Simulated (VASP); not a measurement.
All values below come from PBEsol GGA, VASP's PBE PAW potentials (set 64) (plane waves; VASP 6.6.1).

The input files of a VASP run:

**KPOINTS**
```
Automatic
0
gamma
  6 6 6
```

**INCAR**
```
ALGO = Normal
EDIFF = 1E-6
ENCUT = 300
GGA = PS
ISIF = 2
ISMEAR = 0
LASPH = .True.
LCHARG = .False.
LMAXMIX = 4
LREAL = .False.
LWAVE = .False.
NELM = 100
PREC = Accurate
SIGMA = 0.01
SYSTEM = GaSe
```

POSCAR:
```
GaSe
1
    1.8103270000     1.0451930000     8.3506100000
   -1.8103270000     1.0451930000     8.3506100000
    0.0000000000    -2.0903860000     8.3506100000
Ga Se
2 2
Direct
  0.9531900000   0.9531900000   0.9531900000
  0.0464630000   0.0464630000   0.0464630000
  0.2423330000   0.2423330000   0.2423330000
  0.4240270000   0.4240270000   0.4240270000
```

POTCAR, in this order: Ga_d Se (PBE.64 set). Program: vasp_std.

The resulting files:

OSZICAR:
```
       N       E                     dE             d eps       ncg     rms          rms(c)
DAV:   1     0.224246963893E+03    0.22425E+03   -0.13812E+04  1500   0.167E+03
DAV:   2     0.734632461456E+01   -0.21690E+03   -0.21280E+03  1647   0.382E+02
DAV:   3    -0.160922934520E+02   -0.23439E+02   -0.23251E+02  1815   0.115E+02
DAV:   4    -0.166805832806E+02   -0.58829E+00   -0.58783E+00  1846   0.206E+01
DAV:   5    -0.166918617627E+02   -0.11278E-01   -0.11269E-01  1811   0.232E+00    0.609E+00
DAV:   6    -0.164116736672E+02    0.28019E+00   -0.40209E-01  2136   0.133E+01    0.364E+00
DAV:   7    -0.163296474860E+02    0.82026E-01   -0.35807E-01  1770   0.504E+00    0.501E-01
DAV:   8    -0.163318694623E+02   -0.22220E-02   -0.50906E-02  1783   0.299E+00    0.414E-01
DAV:   9    -0.163322452388E+02   -0.37578E-03   -0.33291E-03  1795   0.622E-01    0.103E-01
DAV:  10    -0.163322400982E+02    0.51405E-05   -0.11239E-03  1970   0.222E-01    0.385E-02
DAV:  11    -0.163323242535E+02   -0.84155E-04   -0.23431E-04  1702   0.150E-01    0.159E-02
DAV:  12    -0.163323380294E+02   -0.13776E-04   -0.23429E-05  1851   0.130E-01    0.125E-02
DAV:  13    -0.163323430681E+02   -0.50387E-05   -0.83623E-06  1640   0.825E-02    0.411E-03
DAV:  14    -0.163323437253E+02   -0.65714E-06   -0.21488E-06  1551   0.278E-02
   1 F= -.16332344E+02 E0= -.16332344E+02  d E =-.655572E-17
```

OUTCAR:
```
------------------------ aborting loop because EDIFF is reached ----------------------------------------
  FORCE on cell =-STRESS in cart. coord.  units (eV):
  Direction    XX          YY          ZZ          XY          YZ          ZX
  --------------------------------------------------------------------------------------
  Total        4.9173975      4.9173996      4.5070586      0.0000000     -0.0000000      0.0000000
  in kB       83.1041911     83.1042259     76.1694491      0.0000000     -0.0000000      0.0000000
  external PRESSURE =      80.7926220 kB  Pullay stress =       0.0000000 kB
  volume of cell :       94.80
      direct lattice vectors                 reciprocal lattice vectors
     1.810327000  1.045193000  8.350610000     0.276193196  0.159460183  0.039917244
    -1.810327000  1.045193000  8.350610000    -0.276193196  0.159460183  0.039917244
     0.000000000 -2.090386000  8.350610000     0.000000000 -0.318920365  0.039917244
  FREE ENERGIE OF THE ION-ELECTRON SYSTEM (eV)
  ---------------------------------------------------
  free  energy   TOTEN  =       -16.3323437253 eV

  energy  without entropy=      -16.3323437253  energy(sigma->0) =      -16.33234373
```
(Selected blocks of OUTCAR.)

At this cut-off the stress carries a Pulay error, which pulls relaxed volumes low.

The structure comes from a computed database's GaSe entry; how it stands against other phases isn't given here. The cell was not relaxed at this level, and its volume differs by -5.9 % from the start's.
